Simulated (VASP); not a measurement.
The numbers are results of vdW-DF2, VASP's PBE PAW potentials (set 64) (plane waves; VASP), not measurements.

VASP ran on this input.

INCAR:
```
SYSTEM=HgS
PREC=Accurate; ENCUT=520; LREAL=F
LASPH=T; ICHARG=11
EDIFF=1E-7; NELM=100; ALGO=Normal
LMAXMIX=6
ISMEAR=0; SIGMA=0.05
GGA=ML; LUSE_VDW=T; AGGAC=0.0
ZAB_VDW=-1.8867
LWAVE=F; LCHARG=F; LORBIT=11
```

KPOINTS:
```
k-points along high-symmetry lines
15
Line-mode
Reciprocal
  0.000000   0.000000   0.000000 ! GAMMA
 -0.500000  -0.500000   0.000000 ! X

 -0.500000  -0.500000   0.000000 ! X
 -0.375000  -0.375000   0.250000 ! U

 -0.375000  -0.000000   0.375000 ! K
  0.000000   0.000000   0.000000 ! GAMMA

  0.000000   0.000000   0.000000 ! GAMMA
 -0.000000  -0.000000   0.500000 ! L

 -0.000000  -0.000000   0.500000 ! L
 -0.500000  -0.250000   0.250000 ! W

 -0.500000  -0.250000   0.250000 ! W
 -0.500000  -0.500000   0.000000 ! X
```

File POSCAR:
```
HgS
1.0
  0.0000000000   3.0979145533   3.0979145533
  3.0979145533   0.0000000000   3.0979145533
  3.0979145533   3.0979145533   0.0000000000
Hg S
1 1
Cart
  0.0000000000   0.0000000000   0.0000000000
  1.5489572766   1.5489572766   1.5489572766
```

POTCAR, in this order: Hg S (PBE.64 set). Program: vasp_std. Read from the step before: CHGCAR.

The resulting files:

### OUTCAR
```
 ion  position               nearest neighbor table
   1  0.000  0.000  0.000-   2 2.68   2 2.68   2 2.68   2 2.68
   2  0.250  0.250  0.250-   1 2.68   1 2.68   1 2.68   1 2.68
  LATTYP: Found a face centered cubic cell.
 ALAT       =     6.1958291066
 Subroutine PRICEL returns:
 Original cell was already a primitive cell.
 Subroutine GETGRP returns: Found 24 space group operations
The static configuration has the point symmetry T_d .
The dynamic configuration has the point symmetry T_d .
 Subroutine INISYM returns: Found 24 space group operations
   k-points           NKPTS =     90   k-points in BZ     NKDIM =     90   number of bands    NBANDS=     13
   number of dos      NEDOS =    301   number of ions     NIONS =      2
   total plane-waves  NPLWV =  46656
   dimension x,y,z NGX =    36 NGY =   36 NGZ =   36
   dimension x,y,z NGXF=    72 NGYF=   72 NGZF=   72
   ions per type =               1   1
   PREC   = accura    normal or accurate (medium, high low for compatibility)
   ISTART =      0    job   : 0-new  1-cont  2-samecut
   ICHARG =     11    charge: 1-file 2-atom 10-const
   ISPIN  =      1    spin polarized calculation?
   LNONCOLLINEAR =      F non collinear calculations
   LSORBIT =      F    spin-orbit coupling
   INIWAV =      1    electr: 0-lowe 1-rand  2-diag
   ENCUT  =  520.0 eV  38.22 Ry    6.18 a.u.   8.15  8.15  8.15*2*pi/ulx,y,z
   NELM   =    100;   NELMIN=  2; NELMDL= -5     # of ELM steps
   EDIFF  = 0.1E-06   stopping-criterion for ELM
   LREAL  =      F    real-space projection
   NLSPLINE    = F    spline interpolate recip. space projectors
   LMAXMIX     =    6 max onsite mixed and CHGCAR
   VOSKOWN=      0    Vosko Wilk Nusair interpolation
   EDIFFG = 0.1E-05   stopping-criterion for IOM
   NSW    =      0    number of steps for IOM
   NBLOCK =      1;   KBLOCK =      1    inner block; outer block
   IBRION =     -1    ionic relax: 0-MD 1-quasi-New 2-CG
   NFREE  =      0    steps in history (QN), initial steepest desc. (CG)
   ISIF   =      2    stress and relaxation
   ISYM   =      2    0-nonsym 1-usesym 2-fastsym
   TEIN   =    0.0    initial temperature
   TEBEG  =    0.0;   TEEND  =   0.0 temperature during run
   SMASS  =  -3.00    Nose mass-parameter (am)
   PSTRESS=    0.0 pullay stress
   NELECT =      18.0000    total number of electrons
   EFERMI =   0.00;   METHOD = LEGACY
   ISMEAR =     0;   SIGMA  =   0.05  broadening in eV -4-tet -1-fermi 0-gaus
   IALGO  =     38    algorithm
   LDIAG  =      T    sub-space diagonalisation (order eigenvalues)
   IMIX   =      4    mixing-type and parameters
     AMIX     =   0.40;   BMIX     =  1.00
     AMIX_MAG =   1.60;   BMIX_MAG =  1.00
     AMIN     =   0.10
   GGA     = ML    functional components
   VOSKOWN =     0    Vosko Wilk Nusair interpolation
   LHFCALC =     F    Hartree Fock is set to
   LHFONE  =     F    Hartree Fock one center treatment
   AEXX    =    0.0000 exact exchange contribution
   LUSE_VDW   =     T    switch on vdW DFT
   IVDW    =     0    specifies the selected vdW correction
   LEPSILON=     F    determine dielectric tensor
   LRPA    =     F    only Hartree local field effects (RPA)
  energy-cutoff  :      520.00
  volume of cell :       59.46
      direct lattice vectors                 reciprocal lattice vectors
     0.000000000  3.097914553  3.097914553    -0.161398900  0.161398900  0.161398900
     3.097914553  0.000000000  3.097914553     0.161398900 -0.161398900  0.161398900
     3.097914553  3.097914553  0.000000000     0.161398900  0.161398900 -0.161398900
 k-point     1 :   0.0000 0.0000 0.0000  plane waves:    1639
 k-point     2 :  -0.0357-0.0357 0.0000  plane waves:    1627
 k-point     3 :  -0.0714-0.0714 0.0000  plane waves:    1591
 k-point     4 :  -0.1071-0.1071 0.0000  plane waves:    1587
 k-point     5 :  -0.1429-0.1429 0.0000  plane waves:    1591
 k-point     6 :  -0.1786-0.1786 0.0000  plane waves:    1599
 k-point     7 :  -0.2143-0.2143 0.0000  plane waves:    1607
 k-point     8 :  -0.2500-0.2500 0.0000  plane waves:    1612
 k-point     9 :  -0.2857-0.2857 0.0000  plane waves:    1612
...
```

File OSZICAR:
```
       N       E                     dE             d eps       ncg     rms          rms(c)
DAV:   1     0.116900388689E+03    0.11690E+03   -0.87479E+03  2372   0.123E+03
DAV:   2     0.569752088152E+01   -0.11120E+03   -0.10568E+03  2710   0.280E+02
DAV:   3     0.660749687367E+00   -0.50368E+01   -0.49980E+01  2720   0.600E+01
DAV:   4     0.619755403828E+00   -0.40994E-01   -0.40974E-01  2640   0.561E+00
DAV:   5     0.619151934456E+00   -0.60347E-03   -0.60346E-03  2805   0.674E-01
DAV:   6     0.619138755619E+00   -0.13179E-04   -0.13179E-04  2720   0.938E-02
DAV:   7     0.619138411115E+00   -0.34450E-06   -0.34444E-06  2810   0.145E-02
DAV:   8     0.619138401923E+00   -0.91920E-08   -0.92399E-08  2334   0.236E-03
   1 F= 0.61913840E+00 E0= 0.62090917E+00  d E =-.354153E-02
```

**OUTCAR**
```
 val. band max:        0.4671089793   @ k =   0.0000   0.0000   0.0000

 cond. band min:       0.5440243096   @ k =   0.0000   0.0000   0.0357



 k-point     1 :       0.0000    0.0000    0.0000
  band No.  band energies     occupation
      1     -11.7063      2.00000
      2      -5.6628      2.00000
      3      -5.6628      2.00000
      4      -5.6628      2.00000
      5      -5.0827      2.00000
      6      -5.0827      2.00000
      7      -0.3967      2.00000
      8       0.4671      1.51962
      9       0.4671      1.51962
     10       0.4671      1.51962
     11       6.6853      0.00000
     12       6.6853      0.00000
     13       6.6853      0.00000

 k-point     2 :      -0.0357   -0.0357    0.0000
  band No.  band energies     occupation
      1     -11.7006      2.00000
      2      -5.6623      2.00000
      3      -5.6585      2.00000
      4      -5.6585      2.00000
      5      -5.0844      2.00000
      6      -5.0815      2.00000
      7      -0.5094      2.00000
      8       0.4434      1.83127
      9       0.4434      1.83127
     10       0.5878      0.00675
     11       6.5864      0.00000
     12       6.7141      0.00000
     13       6.7141      0.00000

 k-point     3 :      -0.0714   -0.0714    0.0000
  band No.  band energies     occupation
      1     -11.6835      2.00000
      2      -5.6607      2.00000
      3      -5.6460      2.00000
      4      -5.6460      2.00000
      5      -5.0895      2.00000
      6      -5.0780      2.00000
      7      -0.7510      2.00000
      8       0.3742      1.99914
      9       0.3742      1.99914
     10       0.8525      0.00000
     11       6.3361      0.00000
     12       6.7990      0.00000
     13       6.7990      0.00000

 k-point     4 :      -0.1071   -0.1071    0.0000
  band No.  band energies     occupation
      1     -11.6559      2.00000
      2      -5.6571      2.00000
      3      -5.6256      2.00000
      4      -5.6256      2.00000
...
```

The density is held fixed in this step, so its total energy and stress have no physical meaning. Unless said otherwise, spin-orbit coupling is left out, though it shifts the bands of the heavy elements here.

The compound is HgS in the zinc blende structure, metacinnabar; cinnabar is the stable form. It was relaxed first, which changed the volume by +19 %.
